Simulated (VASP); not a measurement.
These are HSE06 screened hybrid, VASP's PBE PAW potentials (set 64) (plane waves; VASP) values and carry that method's errors.

Input for VASP

KPOINTS:
```
Automatic mesh
0
gamma
1 1 1
0 0 0
```

**POSCAR**
```
C31NSi31
1
    8.7583314357     0.0000000000     0.0000000000
    0.0000000000     8.7583314357     0.0000000000
    0.0000000000     0.0000000000     8.7583314357
Si C N
31 31 1
Direct
  0.4980966824   0.9994196591   0.9988386011
  0.7498157532   0.2510128380   0.9996655185
  0.7487344761   0.0011864037   0.2513005438
  0.9992030727   0.9996061056   0.9993425209
  0.2488017515   0.2472806760   0.9986366619
  0.5025057364   0.4986915027   0.0004510730
  0.7498084909   0.7493695022   0.0007305913
  0.2489440015   0.9993458471   0.2482125208
  0.7488087733   0.4986672906   0.2550212609
  0.5014922518   0.0010237482   0.4988951139
  0.7489401648   0.2552461291   0.4988499468
  0.7499994795   0.0009748188   0.7492660176
  0.9992820474   0.4998459677   0.0008050066
  0.2498179525   0.7493645279   0.9998036739
  0.9997766958   0.2500968271   0.2498629801
  0.2506443869   0.4986437892   0.2522710107
  0.4999859686   0.7501309687   0.2498451906
  0.9991499081   0.0009434026   0.4998962870
  0.2497082595   0.2509021541   0.4998825617
  0.5050170389   0.4986712634   0.4987610320
  0.7503521185   0.7504176947   0.5002643717
  0.2492725839   0.9995199320   0.7490141491
  0.4999801246   0.2501376239   0.7496314946
  0.7506246075   0.5006892831   0.7499434205
  0.9994159839   0.7494999108   0.2505960075
  0.0001800902   0.5005964705   0.5004693553
  0.2507717057   0.7492873683   0.4996976651
  0.9994089523   0.2503256592   0.7494166045
  0.2508539212   0.4998654885   0.7492649617
  0.5006895717   0.7495199867   0.7493902170
  0.0000274185   0.7500452683   0.7499214133
  0.6379114810   0.1108822619   0.1093710922
  0.8726227634   0.3752587054   0.1274320594
  0.8726300252   0.1278233473   0.3751222855
  0.1239517051   0.1242154373   0.1241639574
  0.3604396626   0.3870963393   0.1101362990
  0.6252253898   0.6226385892   0.1276930155
  0.8750502473   0.8742583430   0.1247150647
  0.3594283446   0.1106389098   0.3882667511
  0.8754384428   0.6256595689   0.3755558517
  0.6252993802   0.1277872054   0.6226447001
  0.8756788686   0.3759128261   0.6255341532
  0.8755675991   0.1251415930   0.8738520292
  0.1245707450   0.6249150192   0.1248877375
  0.3743282237   0.8745025956   0.1243258154
  0.1247783065   0.3752736191   0.3755585385
  0.3777927656   0.6226255761   0.3750430670
  0.6252677664   0.8752506847   0.3750998757
  0.1236760656   0.1250731825   0.6255330166
  0.3774408466   0.3752545492   0.6226140083
  0.6256406234   0.6257288631   0.6253275756
  0.8748635327   0.8755747862   0.6248765715
  0.3741658403   0.1241995061   0.8736796206
  0.6257227059   0.3753616698   0.8745172616
  0.8750134004   0.6251231095   0.8755298937
  0.1237245790   0.8737660756   0.3750644992
  0.1256180674   0.6250694749   0.6249172778
  0.3747686518   0.8741453542   0.6250251865
  0.1239048675   0.3753153788   0.8738914600
  0.3749486305   0.6249831444   0.8745363799
  0.6250898978   0.8738305358   0.8737741505
  0.1247971529   0.8745439198   0.8747705975
  0.6412054512   0.3911527212   0.3911964343
```

**INCAR**
```
SYSTEM = C31NSi31
PREC = Normal
ENCUT = 400
EDIFF = 1E-5
NELM = 50
ALGO = Normal
LREAL = Auto
LASPH = .TRUE.
ISMEAR = 0
SIGMA = 0.05
GGA = PE
LWAVE = .FALSE.
LCHARG = .FALSE.
NELMIN = 4
ISYM = 0
ISPIN = 2
NUPDOWN = 1
MAGMOM = 63*0.0159
LORBIT = 10
HFSCREEN = 0.2
AEXX = 0.25
LHFCALC = .TRUE.
PRECFOCK = Fast
ISIF = 0
```

POTCAR, in this order: Si C N (PBE.64 set). Program: vasp_gam. Read from the step before: WAVECAR.

What VASP printed:

**OSZICAR**
```
       N       E                     dE             d eps       ncg     rms          rms(c)
DAV:   1    -0.544841693905E+03   -0.54484E+03   -0.99930E+00   640   0.783E+00    0.146E+01
DAV:   2    -0.544969927373E+03   -0.12823E+00   -0.46573E-01   744   0.146E+00    0.108E+01
DAV:   3    -0.544967971933E+03    0.19554E-02   -0.65848E-02   792   0.522E-01    0.630E+00
DAV:   4    -0.544965210724E+03    0.27612E-02   -0.15437E-02   776   0.252E-01    0.362E+00
DAV:   5    -0.544963482451E+03    0.17283E-02   -0.26889E-03   728   0.115E-01    0.208E+00
DAV:   6    -0.544962800621E+03    0.68183E-03   -0.76427E-04   736   0.677E-02    0.119E+00
DAV:   7    -0.544962564844E+03    0.23578E-03   -0.19757E-04   736   0.363E-02    0.686E-01
DAV:   8    -0.544962483359E+03    0.81485E-04   -0.57280E-05   728   0.213E-02    0.393E-01
DAV:   9    -0.544962460116E+03    0.23243E-04   -0.27610E-05   544   0.140E-02    0.224E-01
DAV:  10    -0.544962454968E+03    0.51479E-05   -0.82100E-06   440   0.801E-03
   1 F= -.54496245E+03 E0= -.54496245E+03  d E =-.147427E-11  mag=     1.0000
```

File OUTCAR:
```
------------------------ aborting loop because EDIFF is reached ----------------------------------------
  volume of cell :      671.84
      direct lattice vectors                 reciprocal lattice vectors
     8.758331436  0.000000000  0.000000000     0.114176999  0.000000000  0.000000000
     0.000000000  8.758331436  0.000000000     0.000000000  0.114176999  0.000000000
     0.000000000  0.000000000  8.758331436     0.000000000  0.000000000  0.114176999
  FREE ENERGIE OF THE ION-ELECTRON SYSTEM (eV)
  ---------------------------------------------------
  free  energy   TOTEN  =      -544.9624549685 eV

  energy  without entropy=     -544.9624549685  energy(sigma->0) =     -544.96245497

  exchange ACFDT corr.  =         0.00000000  see jH, gK, PRB 81, 115126

 total charge

# of ion       s       p       d       tot
------------------------------------------
    1        0.711   0.991   0.000   1.703
    2        0.711   0.991   0.000   1.702
    3        0.711   0.987   0.000   1.698
    4        0.709   0.977   0.000   1.687
    5        0.711   0.992   0.000   1.703
    6        0.711   0.988   0.000   1.699
    7        0.709   0.971   0.000   1.679
    8        0.711   0.991   0.000   1.703
    9        0.700   0.958   0.000   1.658
   10        0.711   0.987   0.000   1.699
   11        0.701   0.958   0.000   1.658
   12        0.708   0.970   0.000   1.679
   13        0.709   0.971   0.000   1.679
   14        0.709   0.977   0.000   1.687
   15        0.709   0.977   0.000   1.686
   16        0.711   0.988   0.000   1.699
   17        0.709   0.977   0.000   1.685
   18        0.708   0.970   0.000   1.679
   19        0.711   0.991   0.000   1.703
   20        0.700   0.957   0.000   1.658
   21        0.709   0.979   0.000   1.688
   22        0.709   0.977   0.000   1.687
   23        0.709   0.977   0.000   1.686
   24        0.709   0.979   0.000   1.689
   25        0.714   0.984   0.000   1.698
   26        0.709   0.979   0.000   1.689
   27        0.709   0.971   0.000   1.679
   28        0.714   0.987   0.000   1.701
   29        0.709   0.971   0.000   1.679
   30        0.714   0.984   0.000   1.698
   31        0.708   0.976   0.000   1.684
   32        0.870   1.615   0.000   2.485
   33        0.832   1.709   0.000   2.541
   34        0.832   1.710   0.000   2.542
   35        0.833   1.718   0.000   2.551
   36        0.872   1.597   0.000   2.469
   37        0.832   1.710   0.000   2.542
   38        0.836   1.701   0.000   2.537
   39        0.870   1.615   0.000   2.485
   40        0.836   1.720   0.000   2.555
   41        0.832   1.710   0.000   2.542
   42        0.836   1.721   0.000   2.557
   43        0.836   1.710   0.000   2.546
   44        0.836   1.700   0.000   2.536
   45        0.833   1.717   0.000   2.549
   46        0.833   1.719   0.000   2.552
   47        0.832   1.710   0.000   2.541
   48        0.833   1.718   0.000   2.551
   49        0.836   1.710   0.000   2.546
   50        0.832   1.709   0.000   2.541
   51        0.836   1.720   0.000   2.556
   52        0.833   1.716   0.000   2.548
   53        0.833   1.718   0.000   2.551
   54        0.833   1.719   0.000   2.552
   55        0.833   1.715   0.000   2.548
   56        0.834   1.703   0.000   2.538
   57        0.833   1.716   0.000   2.548
   58        0.836   1.701   0.000   2.537
   59        0.834   1.703   0.000   2.537
   60        0.836   1.700   0.000   2.535
   61        0.834   1.703   0.000   2.538
   62        0.832   1.715   0.000   2.548
   63        1.232   2.596   0.000   3.828
--------------------------------------------------
tot         49.173  85.676   0.000 134.849

 magnetization (x)

# of ion       s       p       d       tot
------------------------------------------
    1       -0.004  -0.008   0.000  -0.012
    2       -0.004  -0.008   0.000  -0.011
    3       -0.004  -0.009   0.000  -0.013
    4       -0.000  -0.001   0.000  -0.001
    5        0.003   0.008   0.000   0.011
    6        0.003   0.009   0.000   0.012
    7       -0.000  -0.001   0.000  -0.001
    8       -0.004  -0.008   0.000  -0.012
    9       -0.000   0.000   0.000   0.000
   10       -0.004  -0.009   0.000  -0.013
   11       -0.000  -0.001   0.000  -0.001
   12       -0.000  -0.001   0.000  -0.001
   13        0.000   0.001   0.000   0.001
   14        0.000   0.000   0.000   0.001
   15       -0.000  -0.000   0.000  -0.000
   16        0.003   0.009   0.000   0.012
   17       -0.000   0.000   0.000  -0.000
   18       -0.000  -0.001   0.000  -0.001
   19       -0.004  -0.008   0.000  -0.011
   20       -0.000   0.000   0.000   0.000
   21       -0.000  -0.000   0.000  -0.000
   22       -0.000  -0.001   0.000  -0.001
...
```
(Selected blocks of OUTCAR.)

The supercell is sampled at Γ alone, which is coarse: total energies, pressure and levels can be off, energies of defects by several tenths of an eV.

The cell is a supercell with a defect, built from SiC (zinc blende): N_C-vac_Si, a silicon vacancy beside a nitrogen on a carbon site, in the neutral state. The total moment was held at 1 μB. The run ended in a broken-symmetry doublet: of the three carbons around the vacancy, two carry 0.37 μB each and the third −0.33 μB. This run doesn't test whether a higher spin lies lower. The cell's shape comes from a PBE relaxation.
